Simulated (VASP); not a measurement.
# LuSb (NiAs type (invented)) (P6_3/mmc) in VASP: single point with PBEsol

Aim: the single point of LuSb (NiAs type (invented)) with PBEsol.

Everything below comes from runs of VASP 6.6.1. Logs are shortened: lines on timing, memory, paths and dates and some standing lists are left out, and cuts for length are marked.

### Step 1. The cell of the first run

The structure is hexagonal, space group P6_3/mmc (No. 194). The conventional cell has a = 4.327 Å, b = 4.327 Å, c = 7.054 Å, α = 90.00°, β = 90.00°, γ = 120.00°. Lu (site symmetry -3m) has 6 Sb at 3.06 Å and 2 Lu at 3.53 Å within 4.0 Å. Sb (site symmetry -6m2) has 6 Lu at 3.06 Å within 4.0 Å.

### Step 2. Single point, PBEsol

INCAR

```
SYSTEM = LuSb
ALGO = Normal
EDIFF = 1E-6
ENCUT = 520
GGA = PS
ISIF = 2
ISMEAR = 0
LASPH = .True.
LCHARG = .False.
LREAL = .False.
LWAVE = .False.
NBANDS = 38
NELM = 60
PREC = Accurate
SIGMA = 0.1
```

KPOINTS

```
k-points
0
Gamma
  6 6 4
  0 0 0
```

POSCAR

```
LuSb
1.0
    4.3274930000      0.0000000000      0.0000000000
   -2.1637460000      3.7477190000      0.0000000000
    0.0000000000      0.0000000000      7.0538100000
Lu Sb
2 2
Direct
    0.0000000000      0.0000000000      0.0000000000
    0.0000000000      0.0000000000      0.5000000000
    0.3333330000      0.6666670000      0.2500000000
    0.6666670000      0.3333330000      0.7500000000
```

Potentials or basis: VASP PAW PBE potentials, release 64 (Lu, Sb).

The run is started by

```console
cat potpaw_PBE.64/Lu/POTCAR potpaw_PBE.64/Sb/POTCAR > POTCAR
mpirun -np 1 vasp_std > vasp.out
```

OUTCAR:

```text
SYSTEM = LuSb
   EDIFF = 1E-6
   ENCUT = 520
   GGA = PS
   ISIF = 2
   ISMEAR = 0
   LASPH = .True.
   LREAL = .False.
   NELM = 60
   PREC = Accurate

 ion  position               nearest neighbor table
   1  0.000  0.000  0.000-   3 3.06   4 3.06   3 3.06   4 3.06   4 3.06   3 3.06   2 3.53   2 3.53

   2  0.000  0.000  0.500-   3 3.06   4 3.06   3 3.06   4 3.06   4 3.06   3 3.06   1 3.53   1 3.53

   3  0.333  0.667  0.250-   1 3.06   2 3.06   1 3.06   2 3.06   1 3.06   2 3.06
   4  0.667  0.333  0.750-   1 3.06   2 3.06   1 3.06   2 3.06   1 3.06   2 3.06

  LATTYP: Found a hexagonal cell.
 ALAT       =     4.3274930000
 C/A-ratio  =     1.6299991704

  Lattice vectors:

 A1 = (   4.3274930000,   0.0000000000,   0.0000000000)
 A2 = (  -2.1637460000,   3.7477190000,   0.0000000000)
 A3 = (   0.0000000000,   0.0000000000,   7.0538100000)

Analysis of symmetry for initial positions (statically):
=====================================================================
 Subroutine PRICEL returns:
 Original cell was already a primitive cell.

 Routine SETGRP: Setting up the symmetry group for a
 hexagonal supercell.

 Subroutine GETGRP returns: Found 24 space group operations
 (whereof 12 operations were pure point group operations)
 out of a pool of 24 trial point group operations.

The static configuration has the point symmetry D_3d.
 The point group associated with its full space group is D_6h.

Analysis of symmetry for dynamics (positions and initial velocities):
=====================================================================
 Subroutine PRICEL returns:
 Original cell was already a primitive cell.

 Routine SETGRP: Setting up the symmetry group for a
 hexagonal supercell.

 Subroutine GETGRP returns: Found 24 space group operations
 (whereof 12 operations were pure point group operations)
 out of a pool of 24 trial point group operations.

The dynamic configuration has the point symmetry D_3d.
 The point group associated with its full space group is D_6h.

 Subroutine INISYM returns: Found 24 space group operations
 (whereof 12 operations are pure point group operations),
 and found     1 'primitive' translations

----------------------------------------------------------------------------------------

                                     Primitive cell

  volume of cell :     114.4003

  direct lattice vectors                    reciprocal lattice vectors
     4.327493000  0.000000000  0.000000000     0.231080674  0.133414454  0.000000000
    -2.163746000  3.747719000  0.000000000     0.000000000  0.266828970  0.000000000
     0.000000000  0.000000000  7.053810000     0.000000000  0.000000000  0.141767357

  length of vectors
     4.327493000  4.327492860  7.053810000     0.266828961  0.266828970  0.141767357

  position of ions in fractional coordinates (direct lattice)
     0.000000000  0.000000000  0.000000000
     0.000000000  0.000000000  0.500000000
     0.333333000  0.666667000  0.250000000
     0.666667000  0.333333000  0.750000000

  ion indices of the primitive-cell ions
   primitive index   ion index
                 1           1
                 2           2
                 3           3
                 4           4

----------------------------------------------------------------------------------------

 KPOINTS: k-points

Automatic generation of k-mesh.
 Grid dimensions read from file:
 generate k-points for:    6    6    4

 Generating k-lattice:

  Cartesian coordinates                     Fractional coordinates (reciprocal lattice)
     0.038513446  0.022235742  0.000000000     0.166666667  0.000000000  0.000000000
     0.000000000  0.044471495  0.000000000     0.000000000  0.166666667  0.000000000
     0.000000000  0.000000000  0.035441839     0.000000000  0.000000000  0.250000000

  Length of vectors
     0.044471494  0.044471495  0.035441839

  Shift w.r.t. Gamma in fractional coordinates (k-lattice)
     0.000000000  0.000000000  0.000000000

 Subroutine IBZKPT returns following result:
 ===========================================

 Found     21 irreducible k-points:

 Following reciprocal coordinates:
            Coordinates               Weight
  0.000000  0.000000  0.000000      1.000000
  0.166667  0.000000  0.000000      6.000000
  0.333333 -0.000000  0.000000      6.000000
  0.500000  0.000000  0.000000      3.000000
  0.166667  0.166667  0.000000      6.000000
  0.333333  0.166667  0.000000     12.000000
[... 13 lines left out ...]
  0.333333  0.166667  0.500000     12.000000
  0.333333  0.333333  0.500000      2.000000
   k-points           NKPTS =     21   k-points in BZ     NKDIM =     21   number of bands    NBANDS=     38
   number of dos      NEDOS =    301   number of ions     NIONS =      4
   total plane-waves  NPLWV =  55296
   dimension x,y,z NGX =    32 NGY =   32 NGZ =   54
   dimension x,y,z NGXF=    64 NGYF=   64 NGZF=  108
   ions per type =               2   2
   NGX,Y,Z   is equivalent  to a cutoff of  12.29, 12.29, 12.73 a.u.
   NGXF,Y,Z  is equivalent  to a cutoff of  24.59, 24.59, 25.45 a.u.
 SYSTEM =  LuSb
   PREC   = accura    normal or accurate (medium, high low for compatibility)
   ISTART =      0    job   : 0-new  1-cont  2-samecut
   ICHARG =      2    charge: 1-file 2-atom 10-const
   ISPIN  =      1    spin polarized calculation?
   LNONCOLLINEAR =      F non collinear calculations
   LSORBIT =      F    spin-orbit coupling
   LASPH  =      T    aspherical Exc in radial PAW
   ENCUT  =  520.0 eV  38.22 Ry    6.18 a.u.   8.05  8.05 13.12*2*pi/ulx,y,z
   NELM   =     60;   NELMIN=  2; NELMDL= -5     # of ELM steps
   EDIFF  = 0.1E-05   stopping-criterion for ELM
   LREAL  =      F    real-space projection
   EDIFFG = 0.1E-04   stopping-criterion for IOM
   NSW    =      0    number of steps for IOM
   IBRION =     -1    ionic relax: 0-MD 1-quasi-New 2-CG
   NFREE  =      0    steps in history (QN), initial steepest desc. (CG)
   ISIF   =      2    stress and relaxation
   ISYM   =      2    0-nonsym 1-usesym 2-fastsym
   POTIM  = 0.5000    time-step for ionic-motion
   TEBEG  =    0.0;   TEEND  =   0.0 temperature during run
   PSTRESS=    0.0 pullay stress
   NELECT =      60.0000    total number of electrons
   NUPDOWN=      -1.0000    fix difference up-down
   EMIN   =  10.00;   EMAX   =-10.00  energy-range for DOS
   EFERMI =   0.00;   METHOD = LEGACY
   ISMEAR =     0;   SIGMA  =   0.10  broadening in eV -4-tet -1-fermi 0-gaus
   EFERMI_NEDOS =   21; number of points for ismear=-14 and -15
   IALGO  =     38    algorithm
   IMIX   =      4    mixing-type and parameters
     AMIX     =   0.40;   BMIX     =  1.00
     AMIX_MAG =   1.60;   BMIX_MAG =  1.00
  volume/ion in A,a.u.               =      28.60       193.00
  Fermi-wavevector in a.u.,A,eV,Ry     =   1.320230  2.494873 23.715046  1.743007
  Thomas-Fermi vector in A             =   2.450071
   LORBIT       =      0    0 simple, 1 ext, 2 COOP (PROOUT), +10 PAW based schemes
   GGA     = PS    functional components
   LHFCALC =     F    Hartree Fock is set to
   AEXX    =    0.0000 exact exchange contribution
   IVDW    =     0    specifies the selected vdW correction
   LEPSILON=     F    determine dielectric tensor
   LRPA    =     F    only Hartree local field effects (RPA)
 non-spin polarized calculation
 Gauss-broadening in eV      SIGMA  =   0.10
  energy-cutoff  :      520.00
  volume of cell :      114.40
 maximum number of plane-waves:      3114
   NGX = 17   NGY = 17   NGZ = 27

 number of electron      59.9999957 magnetization

 Free energy of the ion-electron system (eV)
  ---------------------------------------------------
  ext. energy  EPLUGINS =         0.00000000
  ---------------------------------------------------
  free energy    TOTEN  =       -22.89576270 eV

  energy without entropy =      -22.88904967  energy(sigma->0) =      -22.89240619

 E-fermi :   4.4565     XC(G=0): -10.2981

 val. band max:        4.4248337819   @ k =   0.1667   0.0000   0.0000
 cond. band min:       4.4595163408   @ k =   0.0000   0.0000   0.0000
 fundamental gap:      0.0346825589
 Fermi energy:         4.4564674560

 k-point     1 :       0.0000    0.0000    0.0000
  band No.  band energies     occupation
      1     -51.9224      2.00000
      2     -51.9149      2.00000
      3     -22.6714      2.00000
      4     -22.5984      2.00000
      5     -22.5984      2.00000
      6     -22.5745      2.00000
[... 30 lines left out ...]
     37       8.0217      0.00000
     38       8.4627      0.00000

 k-point     2 :       0.1667    0.0000    0.0000
  band No.  band energies     occupation
      1     -51.9222      2.00000
      2     -51.9147      2.00000
      3     -22.6682      2.00000
      4     -22.6102      2.00000
      5     -22.6013      2.00000
      6     -22.5841      2.00000
[... 30 lines left out ...]
     37       8.7830      0.00000
     38       9.0309      0.00000

 k-point     3 :       0.3333   -0.0000    0.0000
  band No.  band energies     occupation
      1     -51.9218      2.00000
      2     -51.9144      2.00000
      3     -22.6619      2.00000
      4     -22.6334      2.00000
      5     -22.6070      2.00000
      6     -22.6032      2.00000
[... 30 lines left out ...]
     37       8.6955      0.00000
     38       8.7032      0.00000

 k-point     4 :       0.5000    0.0000    0.0000
  band No.  band energies     occupation
      1     -51.9217      2.00000
      2     -51.9142      2.00000
      3     -22.6589      2.00000
      4     -22.6448      2.00000
      5     -22.6127      2.00000
      6     -22.6098      2.00000
[... 30 lines left out ...]
     37       8.6426      0.00000
     38       8.6710      0.00000
[... 580 lines left out ...]
      4     -22.6112      2.00000
      5     -22.5947      2.00000
      6     -22.5947      2.00000
[... 30 lines left out ...]
     37       8.3342      0.00000
     38       8.3342      0.00000

 k-point    20 :       0.3333    0.1667    0.5000
  band No.  band energies     occupation
      1     -51.9179      2.00000
      2     -51.9179      2.00000
      3     -22.6235      2.00000
      4     -22.6235      2.00000
      5     -22.6018      2.00000
      6     -22.6018      2.00000
[... 30 lines left out ...]
     37       8.6688      0.00000
     38       8.6688      0.00000

 k-point    21 :       0.3333    0.3333    0.5000
  band No.  band energies     occupation
      1     -51.9178      2.00000
      2     -51.9178      2.00000
      3     -22.6163      2.00000
      4     -22.6163      2.00000
      5     -22.6155      2.00000
      6     -22.6155      2.00000
[... 30 lines left out ...]
     37       8.7120      0.00000
     38       8.7120      0.00000

------------------------ aborting loop because EDIFF is reached ----------------------------------------

  FORCE on cell =-STRESS in cart. coord.  units (eV):
  Direction    XX          YY          ZZ          XY          YZ          ZX
  --------------------------------------------------------------------------------------
  -------------------------------------------------------------------------------------
  Total       -1.6445095     -1.6445096      0.1525881     -0.0000002      0.0000000      0.0000000
  in kB      -23.0313721    -23.0313736      2.1369973     -0.0000031      0.0000000      0.0000000
  external PRESSURE =     -14.6419161 kB  Pullay stress =       0.0000000 kB

 VOLUME and BASIS-vectors are now :
 -----------------------------------------------------------------------------
  energy-cutoff  :      520.00
  volume of cell :      114.40
      direct lattice vectors                 reciprocal lattice vectors
     4.327493000  0.000000000  0.000000000     0.231080674  0.133414454  0.000000000
    -2.163746000  3.747719000  0.000000000     0.000000000  0.266828970  0.000000000
     0.000000000  0.000000000  7.053810000     0.000000000  0.000000000  0.141767357

 POSITION                                       TOTAL-FORCE (eV/Angst)
 -----------------------------------------------------------------------------------
      0.00000      0.00000      0.00000         0.000000      0.000000      0.000000
      0.00000      0.00000      3.52691         0.000000      0.000000      0.000000
     -0.00000      2.49848      1.76345         0.000000      0.000000      0.000000
      2.16375      1.24924      5.29036        -0.000000      0.000000     -0.000000
 -----------------------------------------------------------------------------------
    total drift:                                0.000000     -0.000000      0.000000

  FREE ENERGIE OF THE ION-ELECTRON SYSTEM (eV)
  ---------------------------------------------------
  free  energy   TOTEN  =       -22.8957626996 eV

  energy  without entropy=      -22.8890496714  energy(sigma->0) =      -22.89240619
```

Run time: 50 s. Hardware: 1 thread of Intel Xeon 6975P-C (Granite Rapids), shared host; peak memory 0.27 GiB.

Results:

* Free energy: -22.8958 eV
* Pressure: -1.5 GPa
* Band gap on the k mesh: zero (band 30 reaches 5.41 eV, above the bottom of band 31 at 4.16 eV)

Stress tensor (GPa, compression positive):
```
-2.30  0.00  0.00
 0.00 -2.30  0.00
 0.00  0.00  0.21
```

Levels at points of the mesh, in eV from the Fermi level:
```tsv
k point	band 28	band 29	band 30	band 31	band 32	band 33
(0.00, 0.00, 0.00)	0.00	0.95	0.95	0.96	1.42	1.42
(0.50, 0.00, 0.00)	-1.85	-1.71	-0.72	-0.29	2.00	2.99
(0.00, 0.00, 0.50)	-0.86	-0.86	-0.86	1.88	1.88	2.13
(0.50, 0.00, 0.50)	-1.47	-1.25	-1.25	1.01	1.01	2.94
```

Caveat: the PAW data sets were made with another functional, which shifts forces and pressure a little; spin-orbit coupling is left out, which moves the levels of the heavy elements.
